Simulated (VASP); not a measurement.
```xyz
72
Lattice="6.4302 -17.9705 0.0000 6.4302 17.9705 0.0000 0.0000 0.0000 8.5769" Properties=species:S:1:pos:R:3 pbc="T T T"
Sn     2.1434     4.4613     1.0721
Sn     2.1434    -4.4613     3.2163
Sn     2.1434     4.4613     5.3606
Sn     2.1434    -4.4613     7.5048
Sn     4.2868    10.4515     1.0721
Sn     4.2868     1.5288     3.2163
Sn     4.2868    10.4515     5.3606
Sn     4.2868     1.5288     7.5048
Sn     6.4302    16.4417     1.0721
Sn     6.4302     7.5190     3.2163
Sn     6.4302    16.4417     5.3606
Sn     6.4302     7.5190     7.5048
Sn     4.2868    -1.5288     1.0721
Sn     4.2868   -10.4515     3.2163
Sn     4.2868    -1.5288     5.3606
Sn     4.2868   -10.4515     7.5048
Sn     6.4302     4.4613     1.0721
Sn     6.4302    -4.4613     3.2163
Sn     6.4302     4.4613     5.3606
Sn     6.4302    -4.4613     7.5048
Sn     8.5736    10.4515     1.0721
Sn     8.5736     1.5288     3.2163
Sn     8.5736    10.4515     5.3606
Sn     8.5736     1.5288     7.5048
Sn     6.4302    -7.5190     1.0721
Sn     6.4302   -16.4417     3.2163
Sn     6.4302    -7.5190     5.3606
Sn     6.4302   -16.4417     7.5048
Sn     8.5736    -1.5288     1.0721
Sn     8.5736   -10.4515     3.2163
Sn     8.5736    -1.5288     5.3606
Sn     8.5736   -10.4515     7.5048
Sn    10.7170     4.4613     1.0721
Sn    10.7170    -4.4613     3.2163
Sn    10.7170     4.4613     5.3606
Sn    10.7170    -4.4613     7.5048
Se     2.1434     1.7382     1.0721
Se     2.1434    -1.7382     3.2163
Se     2.1434     1.7382     5.3606
Se     2.1434    -1.7382     7.5048
Se     4.2868     7.7284     1.0721
Se     4.2868     4.2520     3.2163
Se     4.2868     7.7284     5.3606
Se     4.2868     4.2520     7.5048
Se     6.4302    13.7185     1.0721
Se     6.4302    10.2421     3.2163
Se     6.4302    13.7185     5.3606
Se     6.4302    10.2421     7.5048
Se     4.2868    -4.2520     1.0721
Se     4.2868    -7.7284     3.2163
Se     4.2868    -4.2520     5.3606
Se     4.2868    -7.7284     7.5048
Se     6.4302     1.7382     1.0721
Se     6.4302    -1.7382     3.2163
Se     6.4302     1.7382     5.3606
Se     6.4302    -1.7382     7.5048
Se     8.5736     7.7284     1.0721
Se     8.5736     4.2520     3.2163
Se     8.5736     7.7284     5.3606
Se     8.5736     4.2520     7.5048
Se     6.4302   -10.2421     1.0721
Se     6.4302   -13.7185     3.2163
Se     6.4302   -10.2421     5.3606
Se     6.4302   -13.7185     7.5048
Se     8.5736    -4.2520     1.0721
Se     8.5736    -7.7284     3.2163
Se     8.5736    -4.2520     5.3606
Se     8.5736    -7.7284     7.5048
Se    10.7170     1.7382     1.0721
Se    10.7170    -1.7382     3.2163
Se    10.7170     1.7382     5.3606
Se    10.7170    -1.7382     7.5048
```

The numbers are results of PBE GGA, VASP's PBE PAW potentials (set 64) (plane waves; VASP), not measurements. Run with PREC = Normal, LREAL = Auto, 400 eV cut-off, 1×1×1 Γ-centred mesh, Gaussian smearing of 0.050 eV, potentials Sn Se.

The supercell is sampled at Γ alone, which is coarse: total energies, pressure and levels can be off, energies of defects by several tenths of an eV.

**Question.** Give the stress tensor in GPa (positive for a compressed cell).

**Answer.** 
```
-0.21   0.00   0.00
 0.00  -0.39   0.00
 0.00   0.00   2.24
```
The pressure is its mean diagonal, 0.55 GPa.

The cell is a supercell, built from a database entry that may be metastable or hypothetical.
